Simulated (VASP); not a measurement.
Calculation: PBE GGA, VASP's PBE PAW potentials (set 64) (plane waves; VASP).

VASP input:

**INCAR**
```
SYSTEM  =  Al32FO47
PREC  =  Normal; ENCUT  =  400; LREAL  =  Auto
LASPH  =  .TRUE.; ISYM  =  0
EDIFF  =  1E-6; NELM  =  100; NELMIN  =  4
ALGO  =  Fast
ISMEAR  =  0; SIGMA  =  0.05
GGA  =  PE
ISPIN  =  2; NUPDOWN  =  1
LWAVE  =  .TRUE.; LCHARG  =  .FALSE.; LORBIT  =  11
LHYPERFINE  =  .TRUE.
```

### POSCAR
```
Al32FO47
1
    4.8050300000     2.7741860000     8.7441660000
   -4.8050300000     2.7741860000     8.7441660000
    0.0000000000    -5.5483700000     8.7441660000
Al O F
32 47 1
Direct
  0.0736898738   0.0744074235   0.0734576055
  0.4215477496   0.4360213305   0.4111873526
  0.1741351802   0.1741033990   0.1806195778
  0.3221995314   0.3225372724   0.3226276411
  0.0775530062   0.0728077114   0.5735564758
  0.4277589870   0.4281075259   0.9267989128
  0.1769894741   0.1769428159   0.6756195356
  0.3142729441   0.3287328648   0.8384100056
  0.0725620793   0.5742641705   0.0752193271
  0.4275988065   0.9249253505   0.4257651922
  0.1761154093   0.6777746518   0.1742942600
  0.3250959755   0.8239963637   0.3230163466
  0.0731766846   0.5741709997   0.5739408655
  0.4258003159   0.9285603885   0.9253565489
  0.1761423489   0.6771407264   0.6754584926
  0.3249666053   0.8239937442   0.8231135380
  0.5742174937   0.0734359119   0.0739023545
  0.9263636109   0.4253970709   0.4264324404
  0.6768888514   0.1761644035   0.1756489812
  0.8218529505   0.3246555030   0.3241104426
  0.5813479227   0.0621761612   0.5693612622
  0.9264076942   0.4253323365   0.9263196857
  0.6882042250   0.1689444356   0.6801685752
  0.8253805963   0.3227552904   0.8237301979
  0.5762851599   0.5761946224   0.0688146939
  0.9288904739   0.9251907678   0.4247653078
  0.6759511699   0.6766643943   0.1759659701
  0.8249440385   0.8223236972   0.3233916773
  0.5733906509   0.5733302705   0.5738233063
  0.9281515645   0.9253954478   0.9261437588
  0.6774230563   0.6727886497   0.6760078591
  0.8251514029   0.8215477176   0.8247858099
  0.4726914888   0.2777136471   0.1247466220
  0.0264948381   0.2209167592   0.3774431575
  0.1245882930   0.4720192244   0.2780469805
  0.3753806033   0.0282111176   0.2217565555
  0.2793942717   0.1243440139   0.4713355903
  0.2208037740   0.3740071652   0.0329487319
  0.0290533315   0.2216268436   0.8746640699
  0.1253291440   0.4714860339   0.7789827082
  0.3773995634   0.0322044510   0.7187402820
  0.2781984189   0.1270831716   0.9709127022
  0.2229732789   0.3763802321   0.5260817729
  0.4723898077   0.7790520334   0.1235405148
  0.0299539497   0.7215956809   0.3736695152
  0.1255908188   0.9721217081   0.2780479231
  0.3763901620   0.5295478201   0.2165318843
  0.2787909254   0.6251380767   0.4703232163
  0.2227589176   0.8764284542   0.0265364182
  0.4723495628   0.7777932720   0.6248298928
  0.0288772624   0.7203762998   0.8757840142
  0.1269651062   0.9717999428   0.7779317339
  0.3740022369   0.5272641840   0.7233600423
  0.2783555536   0.6257782951   0.9714203370
  0.2229569612   0.8744310413   0.5278709987
  0.9712394101   0.2781263265   0.1258924564
  0.5278950347   0.2225741170   0.3769122317
  0.6232177665   0.4721096917   0.2787279407
  0.8749690624   0.0284108294   0.2225723049
  0.7723464931   0.1265962256   0.4752479325
  0.7221290322   0.3749860425   0.0277737979
  0.9726258519   0.2779474739   0.6246911703
  0.5277998300   0.2223473579   0.8726475820
  0.6259506372   0.4709572317   0.7782505670
  0.8806504043   0.0243746889   0.7224089525
  0.7786293840   0.1246481923   0.9711270236
  0.7183126505   0.3729362773   0.5307959185
  0.9721324377   0.7782231311   0.1248048859
  0.5286103465   0.7212094303   0.3748591148
  0.6256832113   0.9717522105   0.2784279391
  0.8738744667   0.5276864465   0.2229345052
  0.7784395342   0.6234824367   0.4716125981
  0.7220438907   0.8753154563   0.0269808754
  0.9720250751   0.7783256823   0.6247718154
  0.5295218856   0.7239902169   0.8719837823
  0.6238559396   0.9780319138   0.7742010822
  0.8759247808   0.5273616397   0.7215114172
  0.7782655760   0.6247545776   0.9714464905
  0.7260582076   0.8696371615   0.5271307066
  0.4579789879   0.2923783552   0.6248472450
```

### KPOINTS
```
K-points
0
gamma
 1 1 1
0 0 0
```

POTCAR, in this order: Al O F (PBE.64 set). Program: vasp_gam. Read from the step before: WAVECAR. The INCAR's line for the spin-polarised start is left out here.

Output

**OSZICAR**
```
       N       E                     dE             d eps       ncg     rms          rms(c)
DAV:   1    -0.592778884291E+03   -0.59278E+03   -0.11138E-05   954   0.828E-03    0.212E-03
RMM:   2    -0.592778884168E+03    0.12269E-06   -0.10545E-06   573   0.244E-03    0.167E-03
RMM:   3    -0.592778884105E+03    0.63301E-07   -0.54685E-07   705   0.138E-03    0.898E-04
RMM:   4    -0.592778884102E+03    0.22701E-08   -0.69179E-08   518   0.557E-04
   1 F= -.59277888E+03 E0= -.59277888E+03  d E =-.231752E-13  mag=     1.0000
```

### OUTCAR
```
------------------------ aborting loop because EDIFF is reached ----------------------------------------
  FORCE on cell =-STRESS in cart. coord.  units (eV):
  Direction    XX          YY          ZZ          XY          YZ          ZX
  --------------------------------------------------------------------------------------
  Total      -10.5158559    -12.8527052    -16.7495527      0.0071073     -1.6284817      0.0149676
  in kB      -24.0909536    -29.4444815    -38.3718357      0.0162823     -3.7307165      0.0342896
  external PRESSURE =     -30.6357569 kB  Pullay stress =       0.0000000 kB
  volume of cell :      699.36
      direct lattice vectors                 reciprocal lattice vectors
     4.805030000  2.774186000  8.744166000     0.104057623  0.060077697  0.038120650
    -4.805030000  2.774186000  8.744166000    -0.104057623  0.060077697  0.038120650
     0.000000000 -5.548370000  8.744166000     0.000000000 -0.120155395  0.038120664
 POSITION                                       TOTAL-FORCE (eV/Angst)
 -----------------------------------------------------------------------------------
     -0.00345      0.00328      1.93731        -0.004717     -0.005368     -0.005495
     -0.06955      0.09764     11.09422        -0.014446      0.002814      0.000919
      0.00015     -0.03607      4.62442        -0.002888     -0.000540      0.014048
     -0.00162     -0.00144      8.45880        -0.005846      0.003764     -0.003585
      0.02280     -2.76517      6.33005         0.004698      0.007863     -0.001175
     -0.00167     -2.76789     15.58792        -0.005116     -0.008599      0.017570
      0.00022     -2.76671      9.00257        -0.006774     -0.000951      0.003934
     -0.06948     -2.86799     12.95375        -0.011196      0.009501     -0.002931
     -2.41069      1.37707      6.31369        -0.011574     -0.003096      0.004243
     -2.38967      1.38985     15.54966         0.005196      0.009653     -0.000646
     -2.41049      1.40180      8.99061        -0.007873      0.004453     -0.002168
     -2.39723      1.39558     12.87236        -0.000063     -0.009290      0.000501
     -2.40729     -1.38857     10.67915        -0.010945      0.014378     -0.003890
     -2.41578     -1.37697     19.93423         0.003163     -0.001882     -0.000606
     -2.40731     -1.38053     13.36757        -0.007949     -0.009674      0.005136
     -2.39784     -1.37951     17.24414         0.009422     -0.010315      0.001132
      2.40627      1.38667      6.30940         0.012448      0.001084     -0.002408
      2.40716      1.38403     15.54882         0.006759      0.009889      0.002971
      2.40600      1.39196      8.99514         0.011382      0.003298      0.000746
      2.38905      1.38234     12.85934        -0.003776     -0.005413     -0.010948
      2.49464     -1.37377     10.60567        -0.005782      0.011484     -0.008905
      2.40768     -1.38959     19.91973         0.000334     -0.006058     -0.002086
      2.49506     -1.39594     13.44256        -0.018813      0.002097      0.008309
      2.41513     -1.38522     17.24232         0.006850     -0.014861      0.006972
      0.00044      2.81538     10.67920        -0.002632     -0.009319     -0.003506
      0.01778      2.78681     19.92661        -0.008606      0.008043     -0.011188
     -0.00343      2.77608     13.36617        -0.001223     -0.003557      0.005393
      0.01259      2.77553     17.23177         0.000755     -0.001300     -0.004429
      0.00029     -0.00257     15.04472        -0.007035      0.003053      0.000287
      0.01324      0.00350     24.30608        -0.004845     -0.006609      0.002893
      0.02227     -0.00500     17.71760         0.005227      0.005855      0.003805
      0.01732     -0.00797     21.61107         0.001147     -0.007498      0.002666
      0.93687      1.38962      7.65247         0.008322      0.000917     -0.009303
     -0.93420     -1.40783      5.46383        -0.001895     -0.015258     -0.001689
     -1.66942      0.11239      7.64812         0.010611     -0.008423     -0.008998
      1.66816     -0.11075      5.46815        -0.010563     -0.002783     -0.001347
      0.74502     -1.49510      7.65179         0.000317     -0.007928     -0.003567
     -0.73615      1.46730      5.48923         0.001276     -0.004395     -0.010653
     -0.92532     -4.15753      9.84020        -0.004424      0.012363      0.009143
     -1.66329     -2.66641     12.03021        -0.005250     -0.003459      0.004071
      1.65867     -2.85152      9.86643         0.006281     -0.005340      0.004078
      0.72611     -4.26266     12.03367        -0.000846     -0.002047      0.006493
     -0.73713     -1.25618      9.84099         0.011065      0.002327      0.004074
     -1.47352      2.78628     12.02307        -0.011589      0.001655     -0.005468
     -3.32336      0.01168      9.83910         0.012303     -0.007162     -0.001151
     -4.06761      1.50255     12.02988        -0.000759     -0.003791      0.004251
     -0.73593      1.31184      9.81506        -0.005245      0.001494      0.006618
     -1.66421     -0.10186     12.01669        -0.001931     -0.006667      0.000208
     -3.14090      2.90212      9.84352        -0.000284      0.005928      0.012338
     -1.46767      0.00134     16.39507         0.009630      0.004996      0.011632
     -3.32267     -2.78061     14.20960         0.005042      0.008460     -0.001624
     -4.05946     -1.26807     16.41015        -0.000680      0.009502     -0.006069
     -0.73643     -1.51319     14.20600         0.003034     -0.000880      0.003550
     -1.66938     -2.88156     16.40016         0.013381      0.007203      0.006261
     -3.13035      0.11553     14.21153        -0.000734     -0.003003      0.003830
      3.33043      2.76748     12.02549         0.002241      0.000592      0.005144
      1.46708     -0.00931      9.85801        -0.008038      0.010891      0.005435
      0.72608      1.49216     12.01497         0.001792      0.011802     -0.007461
      4.06774      1.27123      9.84551         0.005002      0.012124      0.001804
      3.10285     -0.14302     12.01615         0.004949      0.004192      0.008643
      1.66803      2.88950      9.83622        -0.006585      0.010332      0.000916
      3.33795      0.00331     16.39762         0.006263     -0.008531     -0.017222
      1.46771     -2.76072     14.18999        -0.013747     -0.011209     -0.000096
      0.74475     -1.27500     16.39670        -0.000703      0.011835     -0.003850
      4.11443     -1.49748     14.23055         0.016476      0.003798      0.011258
      3.14240     -2.88231     16.39010         0.004799      0.010727      0.005770
      1.65954      0.08228     14.18343         0.007958     -0.002959     -0.011476
      0.93174      4.16335     16.39671         0.012499      0.004100     -0.003677
     -0.92544      1.38738     14.20646        -0.004345     -0.002672      0.008703
     -1.66287      2.88676     16.40286         0.006939     -0.010339     -0.012316
      1.66344      2.65127     14.20486         0.005721     -0.007692     -0.006625
      0.74457      1.27251     16.38250         0.007078     -0.004481     -0.000160
     -0.73647      4.28167     14.20350         0.000612     -0.009368     -0.002381
      0.93073      1.38933     20.76847        -0.011216     -0.003629     -0.000156
     -0.93443     -1.36061     18.58569         0.000045      0.010829     -0.007845
     -1.70183      0.14838     20.77692         0.001734     -0.011593     -0.009323
      1.67486     -0.11023     18.57959        -0.002710     -0.006594      0.007895
      0.73762     -1.49771     20.76273        -0.001773      0.012781     -0.005404
     -0.68990      1.50204     18.56234        -0.002805     -0.005775     -0.004742
      0.79572     -1.38525     12.02502         0.005472      0.004234     -0.007075
 -----------------------------------------------------------------------------------
    total drift:                                0.011562     -0.004026     -0.023669
  FREE ENERGIE OF THE ION-ELECTRON SYSTEM (eV)
  ---------------------------------------------------
  free  energy   TOTEN  =      -592.7788841025 eV

  energy  without entropy=     -592.7788841025  energy(sigma->0) =     -592.77888410

 total charge

# of ion       s       p       d       tot
------------------------------------------
    1        0.312   0.385   0.000   0.697
    2        0.317   0.388   0.000   0.705
    3        0.312   0.386   0.000   0.699
    4        0.314   0.385   0.000   0.699
...
```
(Selected blocks of OUTCAR.)

### OUTCAR
```
 val. band max:       11.5212114147   @ k =   0.0000   0.0000   0.0000

 cond. band min:      11.5767535692   @ k =   0.0000   0.0000   0.0000


 Fermi energy:        11.7816805879

 spin component 1

 k-point     1 :       0.0000    0.0000    0.0000
  band No.  band energies     occupation
      1     -18.1001      1.00000
      2     -13.1696      1.00000
      3     -12.2948      1.00000
      4     -12.2183      1.00000
      5     -12.1979      1.00000
      6     -12.1384      1.00000
      7     -12.1021      1.00000
      8     -12.0950      1.00000
      9     -12.0824      1.00000
     10     -12.0803      1.00000
     11     -12.0654      1.00000
     12     -12.0537      1.00000
     13     -11.8974      1.00000
     14     -11.5096      1.00000
     15     -11.4314      1.00000
     16     -11.3888      1.00000
     17     -11.2585      1.00000
     18     -11.2528      1.00000
     19     -11.2029      1.00000
     20     -11.1050      1.00000
     21     -11.0497      1.00000
     22     -11.0461      1.00000
     23     -10.9776      1.00000
     24     -10.8877      1.00000
     25     -10.8397      1.00000
     26     -10.8160      1.00000
     27     -10.8102      1.00000
     28     -10.7452      1.00000
     29     -10.7396      1.00000
     30     -10.7258      1.00000
     31     -10.7091      1.00000
     32     -10.7078      1.00000
     33     -10.6977      1.00000
     34     -10.6885      1.00000
     35     -10.6786      1.00000
     36     -10.6088      1.00000
     37     -10.5951      1.00000
     38     -10.5945      1.00000
     39     -10.5739      1.00000
     40     -10.5721      1.00000
     41     -10.5653      1.00000
     42     -10.5602      1.00000
     43     -10.5589      1.00000
     44     -10.4561      1.00000
     45     -10.4237      1.00000
     46     -10.3833      1.00000
     47     -10.3457      1.00000
     48     -10.3413      1.00000
     49      -1.3552      1.00000
...
```

At this cut-off the stress carries a Pulay error, which pulls relaxed volumes low.  The supercell is sampled at Γ alone, which is coarse: total energies, pressure and levels can be off, energies of defects by several tenths of an eV. The run has a spin-polarised start.

The cell is a neutral supercell of corundum (α-Al2O3) with one oxygen replaced by fluorine. The "val. band max" in the output is the level of the extra electron that fluorine brings, which sits at the conduction band edge, so its distance to the "cond. band min" is not the band gap of the host.
